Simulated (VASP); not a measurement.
LiAl5: single point with PBE

Crystal: LiAl5.

```xyz
12
Lattice="-0.0003 -2.8931 -0.0002 -5.7826 -0.0006 0.0004 0.0016 0.0002 -11.9067" Properties=species:S:1:pos:R:3 pbc="T T T"
Li   -2.8919   -2.8933   -0.0001
Li   -0.0008   -2.8932   -0.0003
Al   -4.3368   -1.4472   -2.0514
Al   -1.4455   -1.4469   -2.0517
Al   -5.7822   -2.8936   -3.9562
Al   -2.8910   -2.8934   -3.9566
Al   -4.3362   -1.4468   -5.9531
Al   -1.4446   -1.4466   -5.9533
Al   -5.7816   -2.8934   -7.9499
Al   -2.8903   -2.8932   -7.9502
Al   -4.3359   -1.4465   -9.8550
Al   -1.4446   -1.4463   -9.8551
```

| Quantity | Value |
| --- | --- |
| Program | VASP 6.6.1 |
| Task | single point |
| Functional | PBE |
| Potentials or basis | VASP PAW PBE potentials, release 64 (Li_sv, Al) |
| Cutoff | 520 eV |
| k mesh | 8 × 4 × 2 |
| Occupations | gaussian, width 0.2 eV |
| Spin | no spin polarisation |
| Dipole correction | no |
| Further INCAR settings | ALGO = Fast; EDIFF = 1e-07; NBANDS = 30 |

```
Largest force          : 0.008 eV/Å
Band gap on the k mesh : zero (bands 18 and 19 overlap by 1.60 eV)
```

Forces on the atoms (eV/Å):
```
Li   0.000  0.000  0.000
Li   0.001  0.000  0.000
Al   0.000  0.000 -0.002
Al   0.000  0.001 -0.001
Al   0.000  0.000  0.007
Al   0.000  0.000  0.007
Al   0.001  0.000  0.000
Al  -0.001  0.000  0.000
Al   0.000  0.000 -0.008
Al   0.000  0.000 -0.007
Al   0.000 -0.001  0.002
Al   0.000  0.000  0.002
```

Levels at points of the mesh, in eV from the Fermi level:
```csv
k point,band 14,band 15,band 16,band 17,band 18,band 19,band 20,band 21,band 22,band 23
"(0.00, 0.00, 0.00)",-2.20,-2.07,-1.85,-1.74,0.01,0.27,2.12,2.41,3.79,5.08
"(0.50, 0.00, 0.00)",-2.07,-1.75,-1.68,-1.51,-0.94,-0.94,-0.88,-0.56,0.01,0.46
"(0.00, 0.50, 0.00)",-1.31,-0.82,-0.82,-0.44,-0.44,0.63,0.63,1.44,1.44,3.04
"(0.50, 0.50, 0.00)",-3.27,-1.16,-1.16,-1.04,-1.04,-0.70,-0.70,0.75,0.75,2.93
"(0.00, 0.00, 0.50)",-3.30,-3.15,-2.21,0.16,0.18,0.52,1.66,2.01,2.97,5.24
"(0.50, 0.00, 0.50)",-2.18,-1.64,-1.52,-1.02,-0.61,-0.61,-0.52,0.16,0.17,0.51
"(0.00, 0.50, 0.50)",-2.30,-1.25,-1.25,-0.50,-0.50,1.03,1.03,2.40,2.40,3.09
"(0.50, 0.50, 0.50)",-3.04,-2.25,-2.25,-1.28,-1.27,1.18,1.18,1.18,1.18,1.52
```

It took 5.2 min on 1 thread of Intel(R) Xeon(R) Platinum 8259CL CPU @ 2.50GHz (Skylake/Cascade Lake), on a shared host, peak memory 0.39 GiB.
